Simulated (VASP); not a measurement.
# BiBF2 in VASP: further runs

One slab, BiBF2, is run at these levels: PBE+D3(BJ); tasks: single point.

All numbers are computed with VASP 6.6.1; they aren't measurements. Logs are shortened: lines on timing, memory, paths and dates and some standing lists are left out, and cuts for length are marked.

## (1) The slab as given

The cell holds a slab with vacuum, 4 atoms: a = 3.867 Å, b = 3.867 Å, c = 32.000 Å, α = 90.00°, β = 90.00°, γ = 120.00°.

The cell was built by a generator and needn't be a form met in nature.

## (2) Single point, PBE+D3(BJ)

The input, INCAR:

```
PREC     = Accurate       # precision mode
ENCUT    = 520            # plane-wave cutoff, eV
EDIFF    = 1E-6           # SCF threshold, eV
ISMEAR   = 0              # smearing method
SIGMA    = 0.01           # smearing width, eV
LREAL    = F              # projectors in reciprocal space
LASPH    = T              # aspherical terms in the spheres
NELM     = 100            # most SCF steps
ALGO     = Fast           # electronic algorithm
ISIF     = 2              # what is computed and relaxed
LWAVE    = F              # write WAVECAR
LCHARG   = F              # write CHGCAR
LDIPOL   = T            
IDIPOL   = 3            
DIPOL    = 0.5 0.5 0.495
GGA      = PE             # functional
IVDW     = 12             # dispersion correction
NBANDS   = 24             # bands
```

The input, KPOINTS:

```
Automatic mesh
0
Gamma
  12 12 1
```

The input, POSCAR:

```
BiBF2
1.0
    3.8670000000      0.0000000000      0.0000000000
   -1.9335000000      3.3489202364      0.0000000000
    0.0000000000      0.0000000000     32.0000000000
B Bi F
1 1 2
Direct
    0.3333333333      0.6666666667      0.5104268344
    0.6666666667      0.3333333333      0.4895834286
    0.3333333333      0.6666666667      0.5534475310
    0.6666666667      0.3333333333      0.4265412810
```

Potentials or basis: VASP PAW PBE potentials, release 64 (B, Bi_d, F).

Launch:

```console
> cat potpaw_PBE.64/B/POTCAR potpaw_PBE.64/Bi_d/POTCAR potpaw_PBE.64/F/POTCAR > POTCAR
> mpirun -np 1 vasp_std > vasp.out
```

OUTCAR:

```text
PREC = Accurate
   ENCUT = 520
   EDIFF = 1E-6
   ISMEAR = 0
   LREAL = F
   LASPH = T
   NELM = 100
   ISIF = 2
   GGA = PE
   IVDW = 12
 IVDW          = 12

 ion  position               nearest neighbor table
   1  0.333  0.667  0.510-   3 1.38   2 2.33   2 2.33   2 2.33
   2  0.667  0.333  0.490-   4 2.02   1 2.33   1 2.33   1 2.33
   3  0.333  0.667  0.553-   1 1.38
   4  0.667  0.333  0.427-   2 2.02

  LATTYP: Found a hexagonal cell.
 ALAT       =     3.8670000000
 C/A-ratio  =     8.2751486941

  Lattice vectors:

 A1 = (   3.8670000000,   0.0000000000,   0.0000000000)
 A2 = (  -1.9335000000,   3.3489202364,   0.0000000000)
 A3 = (   0.0000000000,   0.0000000000,  32.0000000000)

Analysis of symmetry for initial positions (statically):
=====================================================================
 Subroutine PRICEL returns:
 Original cell was already a primitive cell.

 Routine SETGRP: Setting up the symmetry group for a
 hexagonal supercell.

 Subroutine GETGRP returns: Found  6 space group operations
 (whereof  6 operations were pure point group operations)
 out of a pool of 24 trial point group operations.

The static configuration has the point symmetry C_3v.

Analysis of symmetry for dynamics (positions and initial velocities):
=====================================================================
 Subroutine PRICEL returns:
 Original cell was already a primitive cell.

 Routine SETGRP: Setting up the symmetry group for a
 hexagonal supercell.

 Subroutine GETGRP returns: Found  6 space group operations
 (whereof  6 operations were pure point group operations)
 out of a pool of 24 trial point group operations.

The dynamic configuration has the point symmetry C_3v.

 Subroutine INISYM returns: Found  6 space group operations
 (whereof  6 operations are pure point group operations),
 and found     1 'primitive' translations

----------------------------------------------------------------------------------------

                                     Primitive cell

  volume of cell :     414.4088

  direct lattice vectors                    reciprocal lattice vectors
     3.867000000  0.000000000  0.000000000     0.258598397  0.149301854  0.000000000
    -1.933500000  3.348920236  0.000000000     0.000000000  0.298603708  0.000000000
     0.000000000  0.000000000 32.000000000     0.000000000  0.000000000  0.031250000

  length of vectors
     3.867000000  3.867000000 32.000000000     0.298603708  0.298603708  0.031250000

  position of ions in fractional coordinates (direct lattice)
     0.333333333  0.666666667  0.510426834
     0.666666667  0.333333333  0.489583429
     0.333333333  0.666666667  0.553447531
     0.666666667  0.333333333  0.426541281

  ion indices of the primitive-cell ions
   primitive index   ion index
                 1           1
                 2           2
                 3           3
                 4           4

----------------------------------------------------------------------------------------

 KPOINTS: Automatic mesh

Automatic generation of k-mesh.
 Grid dimensions read from file:
 generate k-points for:   12   12    1

 Generating k-lattice:

  Cartesian coordinates                     Fractional coordinates (reciprocal lattice)
     0.021549866  0.012441821  0.000000000     0.083333333 -0.000000000  0.000000000
     0.000000000  0.024883642  0.000000000     0.000000000  0.083333333  0.000000000
     0.000000000  0.000000000  0.031250000     0.000000000  0.000000000  1.000000000

  Length of vectors
     0.024883642  0.024883642  0.031250000

  Shift w.r.t. Gamma in fractional coordinates (k-lattice)
     0.000000000  0.000000000  0.000000000

 Subroutine IBZKPT returns following result:
 ===========================================

 Found     19 irreducible k-points:

 Following reciprocal coordinates:
            Coordinates               Weight
  0.000000  0.000000  0.000000      1.000000
  0.083333  0.000000  0.000000      6.000000
  0.166667  0.000000  0.000000      6.000000
  0.250000 -0.000000  0.000000      6.000000
  0.333333  0.000000  0.000000      6.000000
  0.416667 -0.000000  0.000000      6.000000
[... 11 lines left out ...]
  0.333333  0.250000  0.000000     12.000000
  0.333333  0.333333  0.000000      2.000000
   k-points           NKPTS =     19   k-points in BZ     NKDIM =     19   number of bands    NBANDS=     24
   number of dos      NEDOS =    301   number of ions     NIONS =      4
   total plane-waves  NPLWV = 216000
   dimension x,y,z NGX =    30 NGY =   30 NGZ =  240
   dimension x,y,z NGXF=    60 NGYF=   60 NGZF=  480
   ions per type =               1   1   2
   NGX,Y,Z   is equivalent  to a cutoff of  12.90, 12.90, 12.47 a.u.
   NGXF,Y,Z  is equivalent  to a cutoff of  25.79, 25.79, 24.94 a.u.
 SYSTEM =  unknown system
   PREC   = accura    normal or accurate (medium, high low for compatibility)
   ISTART =      0    job   : 0-new  1-cont  2-samecut
   ICHARG =      2    charge: 1-file 2-atom 10-const
   ISPIN  =      1    spin polarized calculation?
   LNONCOLLINEAR =      F non collinear calculations
   LSORBIT =      F    spin-orbit coupling
   LASPH  =      T    aspherical Exc in radial PAW
   ENCUT  =  520.0 eV  38.22 Ry    6.18 a.u.   7.19  7.19 59.50*2*pi/ulx,y,z
   NELM   =    100;   NELMIN=  2; NELMDL= -5     # of ELM steps
   EDIFF  = 0.1E-05   stopping-criterion for ELM
   LREAL  =      F    real-space projection
   EDIFFG = 0.1E-04   stopping-criterion for IOM
   NSW    =      0    number of steps for IOM
   IBRION =     -1    ionic relax: 0-MD 1-quasi-New 2-CG
   NFREE  =      0    steps in history (QN), initial steepest desc. (CG)
   ISIF   =      2    stress and relaxation
   ISYM   =      2    0-nonsym 1-usesym 2-fastsym
   POTIM  = 0.5000    time-step for ionic-motion
   TEBEG  =    0.0;   TEEND  =   0.0 temperature during run
   PSTRESS=    0.0 pullay stress
   NELECT =      32.0000    total number of electrons
   NUPDOWN=      -1.0000    fix difference up-down
   EMIN   =  10.00;   EMAX   =-10.00  energy-range for DOS
   EFERMI =   0.00;   METHOD = LEGACY
   ISMEAR =     0;   SIGMA  =   0.01  broadening in eV -4-tet -1-fermi 0-gaus
   EFERMI_NEDOS =   21; number of points for ismear=-14 and -15
   IALGO  =     68    algorithm
   IMIX   =      4    mixing-type and parameters
     AMIX     =   0.40;   BMIX     =  1.00
     AMIX_MAG =   1.60;   BMIX_MAG =  1.00
  volume/ion in A,a.u.               =     103.60       699.14
  Fermi-wavevector in a.u.,A,eV,Ry     =   0.697132  1.317389  6.612341  0.485993
  Thomas-Fermi vector in A             =   1.780375
   LORBIT       =      0    0 simple, 1 ext, 2 COOP (PROOUT), +10 PAW based schemes
   GGA     = PE    functional components
   LHFCALC =     F    Hartree Fock is set to
   AEXX    =    0.0000 exact exchange contribution
   IVDW    =    12    specifies the selected vdW correction
   LEPSILON=     F    determine dielectric tensor
   LRPA    =     F    only Hartree local field effects (RPA)
 non-spin polarized calculation
 RMM-DIIS sequential band-by-band and
 Gauss-broadening in eV      SIGMA  =   0.01
  energy-cutoff  :      520.00
  volume of cell :      414.41
 maximum number of plane-waves:     11229
 NGX is ok and might be reduce to    30
   NGX = 15   NGY = 15   NGZ =119

 dipolmoment           0.000000      0.000000      0.000001 electrons x Angstroem

 number of electron      32.0000000 magnetization

 dipolmoment           0.000000      0.000000     -0.170669 electrons x Angstroem

 Free energy of the ion-electron system (eV)
  ---------------------------------------------------
  ext. energy  EPLUGINS =         0.00000000
  ---------------------------------------------------
  free energy    TOTEN  =       -18.25790121 eV

  energy without entropy =      -18.25790121  energy(sigma->0) =      -18.25790121

 E-fermi :  -4.3970     XC(G=0):  -1.8249

 val. band max:       -4.5240637734   @ k =   0.0000   0.0000   0.0000
 cond. band min:      -4.1282440970   @ k =   0.0000   0.0000   0.0000
 fundamental gap:      0.3958196764
 Fermi energy:        -4.3970456504

 k-point     1 :       0.0000    0.0000    0.0000
  band No.  band energies     occupation
      1     -30.5699      2.00000
      2     -28.6900      2.00000
      3     -27.6609      2.00000
      4     -27.6609      2.00000
      5     -27.5800      2.00000
      6     -27.5800      2.00000
[... 16 lines left out ...]
     23       1.8544      0.00000
     24       2.9485      0.00000

 k-point     2 :       0.0833    0.0000    0.0000
  band No.  band energies     occupation
      1     -30.5688      2.00000
      2     -28.6889      2.00000
      3     -27.6614      2.00000
      4     -27.6606      2.00000
      5     -27.5804      2.00000
      6     -27.5761      2.00000
[... 16 lines left out ...]
     23       1.9918      0.00000
     24       3.0844      0.00000

 k-point     3 :       0.1667    0.0000    0.0000
  band No.  band energies     occupation
      1     -30.5657      2.00000
      2     -28.6856      2.00000
      3     -27.6628      2.00000
      4     -27.6602      2.00000
      5     -27.5814      2.00000
      6     -27.5648      2.00000
[... 16 lines left out ...]
     23       2.3791      0.00000
     24       3.3732      0.00000
[... 379 lines left out ...]
 k-point    18 :       0.3333    0.2500    0.0000
  band No.  band energies     occupation
      1     -30.5515      2.00000
      2     -28.6706      2.00000
      3     -27.6712      2.00000
      4     -27.6606      2.00000
      5     -27.5633      2.00000
      6     -27.5310      2.00000
[... 16 lines left out ...]
     23       3.9071      0.00000
     24       5.4831      0.00000

 k-point    19 :       0.3333    0.3333    0.0000
  band No.  band energies     occupation
      1     -30.5510      2.00000
      2     -28.6700      2.00000
      3     -27.6719      2.00000
      4     -27.6603      2.00000
      5     -27.5562      2.00000
      6     -27.5358      2.00000
[... 16 lines left out ...]
     23       4.2046      0.00000
     24       6.1082      0.00000

------------------------ aborting loop because EDIFF is reached ----------------------------------------

 vacuum level on the upper side and lower side of the slab       (xc-potential included)        -1.181         1.075

 Edisp (eV)   -0.39782

 E8    (eV) :    -0.1736

  FORCE on cell =-STRESS in cart. coord.  units (eV):
  Direction    XX          YY          ZZ          XY          YZ          ZX
  --------------------------------------------------------------------------------------
  -------------------------------------------------------------------------------------
  Total       2.82405     2.82405     1.40469    -0.00000     0.00000     0.00000
  in kB      10.91826    10.91826     5.43077    -0.00000     0.00000     0.00000
  external pressure =        9.09 kB  Pullay stress =        0.00 kB

 VOLUME and BASIS-vectors are now :
 -----------------------------------------------------------------------------
  energy-cutoff  :      520.00
  volume of cell :      414.41
      direct lattice vectors                 reciprocal lattice vectors
     3.867000000  0.000000000  0.000000000     0.258598397  0.149301854  0.000000000
    -1.933500000  3.348920236  0.000000000     0.000000000  0.298603708  0.000000000
     0.000000000  0.000000000 32.000000000     0.000000000  0.000000000  0.031250000

 POSITION                                       TOTAL-FORCE (eV/Angst)
 -----------------------------------------------------------------------------------
     -0.00000      2.23261     16.33366        -0.000000     -0.000000     -0.343809
      1.93350      1.11631     15.66667         0.000000      0.000000     -0.262115
     -0.00000      2.23261     17.71032         0.000000      0.000000      0.728707
      1.93350      1.11631     13.64932        -0.000000     -0.000000     -0.122783
 -----------------------------------------------------------------------------------
    total drift:                               -0.000000     -0.000000     -0.004872

  FREE ENERGIE OF THE ION-ELECTRON SYSTEM (eV)
  ---------------------------------------------------
  free  energy   TOTEN  =       -18.6557204520 eV

  energy  without entropy=      -18.6557204520  energy(sigma->0) =      -18.65572045

 vacuum level on the upper side and lower side of the slab         0.394         2.755
```

Wall time 10 min (1 thread of AMD EPYC 7R43 (Zen 3), shared host); peak memory 0.58 GiB.

What came out:

- Free energy: -18.6557 eV
- Largest force: 0.729 eV/Å
- Band gap on the k mesh: 0.40 eV, direct
- Dispersion energy per atom: -0.099 eV

Forces in eV/Å, atoms in the order of the input:
```
B    0.000  0.000 -0.344
Bi   0.000  0.000 -0.262
F    0.000  0.000  0.729
F    0.000  0.000 -0.123
```

Caveat: spin-orbit coupling is left out, which as a rule narrows the gap of such compounds by several tenths of an eV. PBE gaps usually lie below the measured ones, often by a third to a half.

## (3) Single point, PBE+D3(BJ)

This run uses another cell than the first one, of 115.56 Å³/atom, 1.115 times its volume.

The input, INCAR:

```
PREC = Accurate
ENCUT = 520
EDIFF = 1E-7
ISMEAR = 0
SIGMA = 0.01
LREAL = F
LASPH = T
NELM = 100
ALGO = Fast
ISIF = 2
LWAVE = F
LCHARG = T
LDIPOL = T
IDIPOL = 3
DIPOL = 0.5 0.5 0.495
GGA = PE
IVDW = 12
LELF = T
LVHAR = T
LVACPOTAV = T
NBANDS = 24
```

The input, KPOINTS:

```
regular mesh
0
Gamma
  12 12 1
```

The input, POSCAR:

```
BiBF2
1.0
    4.0840000000      0.0000000000      0.0000000000
   -2.0420000000      3.5368477491      0.0000000000
    0.0000000000      0.0000000000     32.0000000000
B Bi F
1 1 2
Direct
    0.3333333333      0.6666666667      0.5111362588
    0.6666666667      0.3333333333      0.4895691593
    0.3333333333      0.6666666667      0.5556506560
    0.6666666667      0.3333333333      0.4243381560
```

Potentials or basis: VASP PAW PBE potentials, release 64 (B, Bi_d, F).

Launch:

```console
> cat potpaw_PBE.64/B/POTCAR potpaw_PBE.64/Bi_d/POTCAR potpaw_PBE.64/F/POTCAR > POTCAR
> mpirun -np 1 vasp_std > vasp.out
```

OUTCAR:

```text
PREC = Accurate
   ENCUT = 520
   EDIFF = 1E-7
   ISMEAR = 0
   LREAL = F
   LASPH = T
   NELM = 100
   ISIF = 2
   GGA = PE
   IVDW = 12
 IVDW          = 12

 ion  position               nearest neighbor table
   1  0.333  0.667  0.511-   3 1.42   2 2.46   2 2.46   2 2.46
   2  0.667  0.333  0.490-   4 2.09   1 2.46   1 2.46   1 2.46
   3  0.333  0.667  0.556-   1 1.42
   4  0.667  0.333  0.424-   2 2.09

  LATTYP: Found a hexagonal cell.
 ALAT       =     4.0840000000
 C/A-ratio  =     7.8354554358

  Lattice vectors:

 A1 = (   4.0840000000,   0.0000000000,   0.0000000000)
 A2 = (  -2.0420000000,   3.5368477491,   0.0000000000)
 A3 = (   0.0000000000,   0.0000000000,  32.0000000000)

Analysis of symmetry for initial positions (statically):
=====================================================================
 Subroutine PRICEL returns:
 Original cell was already a primitive cell.

 Routine SETGRP: Setting up the symmetry group for a
 hexagonal supercell.

 Subroutine GETGRP returns: Found  6 space group operations
 (whereof  6 operations were pure point group operations)
[... 168 lines left out ...]
 E-fermi :  -4.9862     XC(G=0):  -1.7311

 val. band max:       -5.0311365924   @ k =   0.0000   0.0000   0.0000
 cond. band min:      -4.8351508089   @ k =   0.0000   0.0000   0.0000
 fundamental gap:      0.1959857835
 Fermi energy:        -4.9861695533

 k-point     1 :       0.0000    0.0000    0.0000
  band No.  band energies     occupation
      1     -30.3634      2.00000
      2     -28.5808      2.00000
      3     -27.9342      2.00000
      4     -27.9342      2.00000
      5     -27.8534      2.00000
      6     -27.8534      2.00000
[... 502 lines left out ...]
     23       3.5479      0.00000
     24       5.3373      0.00000

------------------------ aborting loop because EDIFF is reached ----------------------------------------

 Edisp (eV)   -0.35368

 E8    (eV) :    -0.1551

  FORCE on cell =-STRESS in cart. coord.  units (eV):
  Direction    XX          YY          ZZ          XY          YZ          ZX
  --------------------------------------------------------------------------------------
  -------------------------------------------------------------------------------------
  Total      -0.32093    -0.32093    -4.48301    -0.00000     0.00000    -0.00000
  in kB      -1.11244    -1.11244   -15.53920    -0.00000     0.00000    -0.00000
  external pressure =       -5.92 kB  Pullay stress =        0.00 kB

 VOLUME and BASIS-vectors are now :
 -----------------------------------------------------------------------------
  energy-cutoff  :      520.00
  volume of cell :      462.22
      direct lattice vectors                 reciprocal lattice vectors
     4.084000000  0.000000000  0.000000000     0.244857982  0.141368822  0.000000000
    -2.042000000  3.536847749  0.000000000     0.000000000  0.282737644  0.000000000
     0.000000000  0.000000000 32.000000000     0.000000000  0.000000000  0.031250000

 POSITION                                       TOTAL-FORCE (eV/Angst)
 -----------------------------------------------------------------------------------
     -0.00000      2.35790     16.35636        -0.000000      0.000000      0.919263
      2.04200      1.17895     15.66621         0.000000      0.000000     -0.810587
     -0.00000      2.35790     17.78082         0.000000     -0.000000     -1.248550
      2.04200      1.17895     13.57882         0.000000     -0.000000      1.139873
 -----------------------------------------------------------------------------------
    total drift:                                0.000000      0.000001     -0.000983

  FREE ENERGIE OF THE ION-ELECTRON SYSTEM (eV)
  ---------------------------------------------------
  free  energy   TOTEN  =       -18.7396610167 eV

  energy  without entropy=      -18.7396610167  energy(sigma->0) =      -18.73966102

 vacuum level on the upper side and lower side of the slab         0.326         2.749
```

OSZICAR:

```text
N       E                     dE             d eps       ncg     rms          rms(c)
DAV:   1     0.308710727015E+03    0.30871E+03   -0.12649E+04  1072   0.971E+02
DAV:   2     0.281462385308E+02   -0.28056E+03   -0.26790E+03  1360   0.255E+02
DAV:   3    -0.188920130428E+02   -0.47038E+02   -0.46399E+02  1096   0.122E+02
DAV:   4    -0.203153177582E+02   -0.14233E+01   -0.14163E+01  1168   0.279E+01
[... 17 lines left out ...]
RMM:  22    -0.183859811481E+02   -0.38696E-05   -0.16843E-07   983   0.229E-03    0.420E-04
RMM:  23    -0.183859820289E+02   -0.88078E-06   -0.78472E-08   861   0.159E-03    0.880E-05
RMM:  24    -0.183859825855E+02   -0.55653E-06   -0.49187E-08   834   0.156E-03    0.113E-04
RMM:  25    -0.183859827521E+02   -0.16665E-06   -0.53335E-08   793   0.157E-03    0.818E-05
RMM:  26    -0.183859828197E+02   -0.67563E-07   -0.44774E-08   768   0.150E-03
   1 F= -.18739661E+02 E0= -.18739661E+02  d E =-.129490E-12
```

Wall time 11 min (1 thread of AMD EPYC 7R43 (Zen 3), shared host); peak memory 0.58 GiB.

What came out:

| Quantity | Value |
| --- | --- |
| Free energy | -18.7397 eV |
| Largest force | 1.249 eV/Å |
| Band gap on the k mesh | 0.20 eV, direct |
| Dispersion energy per atom | -0.088 eV |
| Ionisation potential of the upper face | 5.36 eV |

Forces on the atoms (eV/Å):
```
B    0.000  0.000  0.919
Bi   0.000  0.000 -0.811
F    0.000  0.000 -1.249
F    0.000  0.000  1.140
```

Levels at points of the mesh, in eV from the valence-band top:
| k point | band 13 | band 14 | band 15 | band 16 | band 17 | band 18 | band 19 | band 20 |
| --- | --- | --- | --- | --- | --- | --- | --- | --- |
| (0.00, 0.00, 0.00) | -3.03 | -3.03 | 0.00 | 0.00 | 0.20 | 0.99 | 4.04 | 4.04 |
| (0.50, 0.00, 0.00) | -3.96 | -3.16 | -3.01 | -1.27 | 1.50 | 2.56 | 5.33 | 6.58 |

Caveat: spin-orbit coupling is left out, which as a rule narrows the gap of such compounds by several tenths of an eV.
